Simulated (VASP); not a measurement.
A convergence study with VASP on Cs (space group Im-3m): a few settings are varied, all else stays as given below, so the limit is that of these other settings.

```xyz
1
Lattice="-3.0347 3.0347 3.0347 3.0347 -3.0347 3.0347 3.0347 3.0347 -3.0347" Properties=species:S:1:pos:R:3 pbc="T T T"
Cs     0.0000     0.0000     0.0000
```

All values below come from PBEsol GGA, VASP's PBE PAW potentials (set 64) (plane waves; VASP). The last row used: 300 eV cut-off, 13×13×13 Γ-centred mesh, first-order Methfessel-Paxton smearing of 0.010 eV, potentials Cs_sv.

```json
[
 {"setting": "SIGMA = 1.0", "E (eV/atom)": "[?]", "pressure (GPa)": "[?]", "irreducible k-points": "84"},
 {"setting": "SIGMA = 0.5", "E (eV/atom)": "-0.9442", "pressure (GPa)": "-0.09", "irreducible k-points": "84"},
 {"setting": "SIGMA = 0.3", "E (eV/atom)": "-0.9417", "pressure (GPa)": "-0.09", "irreducible k-points": "84"},
 {"setting": "SIGMA = 0.2", "E (eV/atom)": "-0.9422", "pressure (GPa)": "-0.09", "irreducible k-points": "84"},
 {"setting": "SIGMA = 0.1", "E (eV/atom)": "[?]", "pressure (GPa)": "-0.09", "irreducible k-points": "84"},
 {"setting": "SIGMA = 0.05", "E (eV/atom)": "-0.9425", "pressure (GPa)": "-0.09", "irreducible k-points": "84"},
 {"setting": "SIGMA = 0.02", "E (eV/atom)": "-0.9425", "pressure (GPa)": "-0.09", "irreducible k-points": "84"},
 {"setting": "SIGMA = 0.01", "E (eV/atom)": "-0.9424", "pressure (GPa)": "-0.09", "irreducible k-points": "84"}
]
```

### Question
Fill in the missing entries.

### Answer

- SIGMA = 1.0, E (eV/atom): -0.9431
- SIGMA = 1.0, pressure (GPa): -0.11
- SIGMA = 0.1, E (eV/atom): -0.9427

Left out are rungs that failed or repeat a setting and relaxations that didn't move; long series are thinned to 24 rows.

The structure is a typed Cs crystal (space group no. 229). The cell was not relaxed at this level.
